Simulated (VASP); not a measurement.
Given:

```
PbO2
1.0
    5.06879     0.00000     0.00000
    0.00000     5.06879     0.00000
    0.00000     0.00000     3.45527
Pb O
2 4
Direct
  0.00000   0.00000   0.00000
  0.50000   0.50000   0.50000
  0.30778   0.30778   0.00000
  0.80778   0.19222   0.50000
  0.19222   0.80778   0.50000
  0.69222   0.69222   0.00000
```

Method: PBE GGA, VASP's PBE PAW potentials (set 64) (plane waves; VASP). Settings: 600 eV cut-off, 10×10×14 Γ-centred mesh, Gaussian smearing of 0.050 eV, potentials Pb_d O.

Unless said otherwise, spin-orbit coupling is left out, though it shifts the bands of the heavy elements here.

Each row applies one change to this cell, which was relaxed at other settings and keeps the small stress of the first row; at a fixed cut-off the stress holds a Pulay part, so it need not integrate to ΔE exactly. Stress is in GPa, positive when the cell is compressed; gaps are those on the k-mesh. The values here, 0.04 eV or less, are below the smearing width and are spacings between levels at the sampled k-points, not a real gap: the cell is essentially gapless in PBE, and the changes to and from 0.00 are not metal–insulator transitions.

```csv
change,ΔE (meV/atom),σxx,σyy,σzz,"largest shear component, with its sign (GPa)",largest force (eV/Å),gap (eV)
none,0.0,0.22,0.22,-0.11,0.00,0.008,0.03
isotropic strain of +0.5 % with the ions relaxed,0.6,-1.31,-1.31,-2.21,0.00,0.000,0.03
isotropic strain of -0.5 % with the ions relaxed,1.8,1.90,1.90,2.15,0.00,0.000,0.02
isotropic strain of +1.0 % with the ions relaxed,3.6,-2.71,-2.71,-4.18,0.00,0.001,0.03
isotropic strain of -1.0 % with the ions relaxed,6.3,3.73,3.73,4.60,0.00,0.000,0.02
isotropic strain of +1.5 % with the ions relaxed,8.8,-3.99,-3.99,-6.00,0.00,0.001,0.03
isotropic strain of -1.5 % with the ions relaxed,13.7,5.74,5.74,7.26,0.00,0.001,0.02
isotropic strain of +2.0 % with the ions relaxed,16.1,-5.15,-5.15,-7.68,0.00,0.001,0.02
isotropic strain of -2.0 % with the ions relaxed,24.0,7.90,7.90,10.07,0.00,0.000,0.00
isotropic strain of +2.5 % with the ions relaxed,25.3,-6.18,-6.18,-9.22,0.00,0.002,0.00
isotropic strain of -2.5 % with the ions relaxed,37.5,10.23,10.23,13.07,0.00,0.000,0.03
isotropic strain of +3.0 % with the ions relaxed,36.2,-7.12,-7.12,-10.63,0.00,0.004,0.02
isotropic strain of -3.0 % with the ions relaxed,54.4,12.78,12.78,16.34,0.00,0.000,0.04
```

Failed runs are left out, and for metals the shear rows, which the mesh's noise covers.

The compound is PbO2 in the rutile structure.
